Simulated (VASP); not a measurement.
Ga2AsN: band structure with r2SCAN

Ga2AsN:

```
Ga N As
1.0
     0.00000   -2.54301   -2.54301
    -2.54301    0.00000   -2.54301
     2.60997    2.60997   -5.15298
Ga N As
2 1 1
Direct
  0.51279 0.51279 0.46164
  0.98448 0.98448 0.04655
  0.87579 0.87579 0.37263
  0.37694 0.37694 0.86919
```

The cell comes from a database or a generator and needn't be the stable form of this composition.

* Program: VASP 6.6.1
* Task: band structure
* Functional: r2SCAN
* Potentials or basis: VASP PAW PBE potentials, release 64 (Ga_d, N, As)
* Cutoff: 520 eV
* k mesh: 8 × 8 × 8
* Occupations: gaussian, width 0.02 eV
* Spin: no spin polarisation
* Further INCAR settings: ALGO = Normal; EDIFF = 1e-06; NBANDS = 26

```
Pressure                : 0.0 GPa
Largest force           : 0.021 eV/Å
Band gap along the path : none (metal or under the smearing width)
```

Forces on the atoms (eV/Å):
```
Ga  -0.003 -0.003  0.003
Ga   0.012  0.012 -0.012
N   -0.004 -0.004  0.004
As  -0.005 -0.005  0.005
```

Levels at the corners of the path, in eV from the Fermi level:
```csv
point,band 16,band 17,band 18,band 19,band 20,band 21
Γ,-1.84,-1.44,0.37,0.37,4.01,5.45
L,-4.32,-4.07,-1.79,1.84,3.38,3.48
L,-4.32,-4.07,-1.79,1.84,3.38,3.48
B1,-4.55,-3.72,-2.87,2.35,2.95,3.56
B,-4.55,-3.72,-2.87,2.35,2.94,3.56
Z,-3.06,0.19,0.19,0.30,3.79,4.29
Z,-3.06,0.19,0.19,0.30,3.79,4.29
Γ,-1.84,-1.44,0.37,0.37,4.01,5.45
Γ,-1.84,-1.44,0.37,0.37,4.01,5.45
X,-4.51,-3.81,-2.90,2.33,3.36,3.51
Q,-4.51,-3.81,-2.90,2.33,3.36,3.51
F,-4.06,-2.26,-1.42,0.54,1.91,2.57
F,-4.06,-2.26,-1.42,0.54,1.91,2.57
P1,-4.17,-2.89,-1.51,0.91,2.35,2.77
P1,-4.17,-2.89,-1.51,0.91,2.35,2.77
Z,-3.06,0.19,0.19,0.30,3.79,4.29
L,-4.32,-4.07,-1.79,1.84,3.38,3.48
P,-4.17,-2.89,-1.51,0.91,2.35,2.77
```

Run time: 21 min on 1 thread of AMD EPYC 7R13 Processor (Zen 3) (shared host), peak memory 0.29 GiB.

Caveat: the PAW data sets were made with another functional, which shifts forces and pressure a little.
